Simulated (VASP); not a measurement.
Computed with PBE GGA with D3 dispersion (Becke-Johnson damping), VASP's PBE PAW potentials (set 64) (plane waves; VASP). For the first row: Run with 520 eV cut-off, 8×8×8 Γ-centred mesh, first-order Methfessel-Paxton smearing of 0.10 eV, potentials Mg Sn_d.

```tsv
system	energy (eV/atom)
Mg$_{2}$Sn (antifluorite)	-2.7721
Mg atom	-0.0014
Sn atom	-0.6643
```

Atoms are spin-polarised in a large box without symmetry, with the spin fixed by Hund's rule, and may not be in the lowest state of each functional; no zero-point energy is added.

**Question.** What is the cohesive energy per atom of Mg$_{2}$Sn?

**Answer.** The references average (2×(-0.0014) + 1×(-0.6643))/3 = -0.2224 eV, so the cohesive energy is -0.2224 − (-2.7721) = 2.550 eV/atom.
